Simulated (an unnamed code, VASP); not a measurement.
# Cross-check of GePtSe3S between VASP and the unnamed code, part 2 of 2

One calculation is typed for both programs; each brings its own data sets. How far apart do they land? The structure shown is the start of the unnamed-code relaxation below; VASP solves that cell, so the two are compared at the walk's first step.

VASP 6.6.1 and the unnamed code.

So far: The starting structure; the unnamed code: relaxation, PBE with D3(BJ); VASP: single point, PBE with D3(BJ), start cell.

## Step 3: VASP: single point, PBE with D3(BJ), start cell (continued)

Level of this step: PBE with D3(BJ); plane waves and PAW (Pt, S, Se, Ge_d) (VASP).

Numbers of over 12 decimals in the logs are rounded to 6 here.

OUTCAR, selected parts (step 3):

```text
ion  position               nearest neighbor table
   1  0.000  0.000  0.431-   2 2.47   2 2.47   3 2.47   3 2.47   2 2.47   3 2.47
   2  0.333  0.667  0.459-   1 2.47   1 2.47   1 2.47
   3  0.667  0.333  0.402-   1 2.47   1 2.47   1 2.47
   4  0.667  0.333  0.598-   6 2.63   6 2.63   6 2.63
   5  0.000  0.000  0.527-   6 2.63   6 2.63   6 2.63
   6  0.333  0.667  0.563-   4 2.63   4 2.63   5 2.63   5 2.63   4 2.63   5 2.63

  LATTYP: Found a hexagonal cell.
 ALAT       =     3.6500000000
 C/A-ratio  =    12.2465753425

 Subroutine GETGRP returns: Found  6 space group operations
 (whereof  6 operations were pure point group operations)

The static configuration has the point symmetry C_3v.

 Found      7 irreducible k-points:

   k-points           NKPTS =      7   k-points in BZ     NKDIM =      7   number of bands    NBANDS=     30

   dimension x,y,z NGX =    24 NGY =   24 NGZ =  300
   dimension x,y,z NGXF=    48 NGYF=   48 NGZF=  600

   ENCUT  =  410.0 eV  30.13 Ry    5.49 a.u.   6.03  6.03 73.80*2*pi/ulx,y,z

   NELECT =      48.0000    total number of electrons

 k-points in reciprocal lattice and weights: Automatic mesh
   0.00000000  0.00000000  0.00000000       0.028
   0.16666667  0.00000000  0.00000000       0.167
   0.33333333  0.00000000  0.00000000       0.167
   0.50000000  0.00000000  0.00000000       0.083
   0.16666667  0.16666667  0.00000000       0.167
   0.33333333  0.16666667  0.00000000       0.333
   0.33333333  0.33333333  0.00000000       0.056

 dipolmoment           0.000000      0.000000      0.039724 electrons x Angstroem

 average (electrostatic) potential at core
       1 -77.5808       2 -94.5865       3 -61.5974       4 -60.7232       5 -60.7487
       6 -82.1742

 E-fermi :  -2.7926

 k-point     1 :       0.0000    0.0000    0.0000
  band No.  band energies     occupation
    ...
     20      -3.6144      2.00000
     21      -3.2417      2.00000
     22      -3.2417      2.00000
     23      -2.8543      1.91230
     24      -2.8543      1.91230
     25      -1.6030      0.00000
     26      -0.3953      0.00000
     27      -0.3953      0.00000
     28       0.4248      0.00000
     29       1.2320      0.00000
    ...

 k-point     2 :       0.1667    0.0000    0.0000
  band No.  band energies     occupation
    ...
     20      -4.0287      2.00000
     21      -3.6630      2.00000
     22      -3.6119      2.00000
     23      -3.2533      2.00000
     24      -2.7940      1.03425
     25      -1.6456      0.00000
     26      -1.0930      0.00000
     27      -0.7201      0.00000
     28       0.9131      0.00000
     29       1.7442      0.00000
    ...

 k-point     3 :       0.3333    0.0000    0.0000
  band No.  band energies     occupation
    ...
     20      -4.7606      2.00000
     21      -4.3046      2.00000
     22      -4.1281      2.00000
     23      -3.7598      2.00000
     24      -3.1214      2.00000
     25      -2.3510      0.00000
     26      -1.4752      0.00000
     27      -0.7793      0.00000
     28       1.2253      0.00000
     29       1.8549      0.00000
    ...

 Edisp (eV)   -1.86066

  Total      -2.33677    -2.33677    -2.86002     0.00000     0.00000    -0.00000
  in kB      -7.25944    -7.25944    -8.88498     0.00000     0.00000    -0.00000
  external pressure =       -7.80 kB  Pullay stress =        0.00 kB

  energy-cutoff  :      410.00
  volume of cell :      515.73
      direct lattice vectors                 reciprocal lattice vectors
     3.650000000  0.000000000  0.000000000     0.273972603  0.158178142  0.000000000
    -1.825000000  3.160993000  0.000000000     0.000000000  0.316356284  0.000000000
     0.000000000  0.000000000 44.700000000     0.000000000  0.000000000  0.022371365

 POSITION                                       TOTAL-FORCE (eV/Angst)
 -----------------------------------------------------------------------------------
      0.00000      0.00000     19.24500         0.000000     -0.000000      1.187395
     -0.00000      2.10733     20.52500        -0.000000     -0.000000     -0.626318
      1.82500      1.05366     17.96500        -0.000000      0.000000     -0.463258
      1.82500      1.05366     26.73500         0.000000      0.000000     -0.657325
      0.00000      0.00000     23.57500        -0.000000     -0.000000      0.571358
     -0.00000      2.10733     25.15500         0.000000     -0.000000     -0.011852
 -----------------------------------------------------------------------------------
    total drift:                               -0.000001     -0.000002      0.001928

  FREE ENERGIE OF THE ION-ELECTRON SYSTEM (eV)
  ---------------------------------------------------
  free  energy   TOTEN  =       -28.4686823652 eV

  energy  without entropy=      -28.4635601153  energy(sigma->0) =      -28.46612124

 vacuum level on the upper side and lower side of the slab         2.820         2.201

 total charge
# of ion       s       p       d       tot
------------------------------------------
    1        0.678   0.716   7.979   9.373
    2        1.366   2.241   0.000   3.607
    3        1.475   2.271   0.068   3.814
    4        1.490   2.244   0.029   3.763
    5        1.493   2.239   0.030   3.762
    6        1.111   0.944  10.085  12.140
--------------------------------------------------
tot          7.613  10.656  18.190  36.458

[... 3 further parts left out ...]
```

## Step 4: Comparison

Known differences besides the potentials themselves: the unnamed code cuts the interaction across the vacuum, VASP repeats the sheet with a dipole correction (LDIPOL); the data sets hold 86 valence electrons in the unnamed code (on its PAW soft_1 files) and 48 in VASP; the cutoff is 420 eV in the unnamed code and 410 eV in VASP. Total energies have different zeros and are not compared.

Forces (eV/Å; atoms numbered as in POSCAR):

```csv
atom,"unnamed code x, y, z","VASP x, y, z"
Pt1,"0.000, 0.000, 1.158","0.000, 0.000, 1.187"
S2,"0.000, 0.000, -0.597","0.000, 0.000, -0.626"
Se3,"0.000, 0.000, -0.463","0.000, 0.000, -0.463"
Se4,"0.000, 0.000, -0.670","0.000, 0.000, -0.657"
Se5,"0.000, 0.000, 0.584","0.000, 0.000, 0.571"
Ge6,"0.000, 0.000, -0.013","0.000, 0.000, -0.012"
```

The forces differ by 11 meV/Å r.m.s., which is 2.7 % of the r.m.s. force of 0.393 eV/Å (both taken over all components). VASP's last cycles still show a density residual of 4e-03, so its state may not be settled. Where the cell holds vacuum, a pressure given here is an average over it and none of the material.

## Step 5: Summary of results

```json
{"r.m.s. force difference (single point, PBE with D3(BJ), start cell)": "2.7 % of the r.m.s. force"}
```

The r.m.s. force difference is 2.7 % of the r.m.s. force (single point, PBE with D3(BJ), start cell), within the 3 % picked in this series as the mark of a large difference. The data sets hold unlike numbers of valence electrons (86 in the unnamed code and 48 in VASP), so part of the differences may come from the potentials. Such differences can come from data sets, numerical settings and the points named under the comparisons, not from the functional's error against experiment.

What the underlying runs cost (GePtSe3S, 6 atoms, k-mesh 6×6×1), on shared hosts:

| program | run | level | cutoff | hardware | wall time |
| --- | --- | --- | --- | --- | --- |
| VASP | SCF | PBE+D3(BJ) | 410 eV | 2 MPI ranks of Intel Xeon Platinum 8259CL at 2.50GHz (Skylake/Cascade Lake) | not given |
| unnamed code | cell relaxation | PBE-D3(BJ) | 420 eV | 4 threads of Arm Neoverse V2 | 37 s |

[Lines on the potential files, build, host, timing and source positions are cut from VASP's logs without a mark.]

[Logs are printed without paths, hosts, clocks, repeated set-up lines and the standing remarks that a program may print on its own settings, such as how far it seeks lower states.]

[Hosts, paths, dates, database ids (printed as entryN), source tags and the programs' standing remarks are cut or masked in the printed files.]

[VASP runs that did not converge can be left out without a line of their own.]
